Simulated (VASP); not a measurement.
Here is the system:

```
CELL_PARAMETERS angstrom
      0.00000     3.29490     3.29490
      3.29490     0.00000     3.29490
      3.29490     3.29490     0.00000
ATOMIC_POSITIONS crystal
  Sn 0.00000 0.00000 0.00000
  Sn 0.25000 0.25000 0.25000
```

Computed with optB86b-vdW, VASP's PBE PAW potentials (set 64) (plane waves; VASP). Run with 520 eV cut-off, Gaussian smearing of 0.050 eV, potentials Sn_d.

Unless said otherwise, spin-orbit coupling is left out, though it shifts the bands of the heavy elements here.

Q: What does the run give for the band gap (along the path) with the smallest direct gap where there is one?

A: 
```json
{
 "band gap (along the path)": "none (metal, semimetal or under 0.01 eV)"
}
```

The compound is Sn in the diamond structure, grey tin, stable below 13 °C. It was relaxed first.
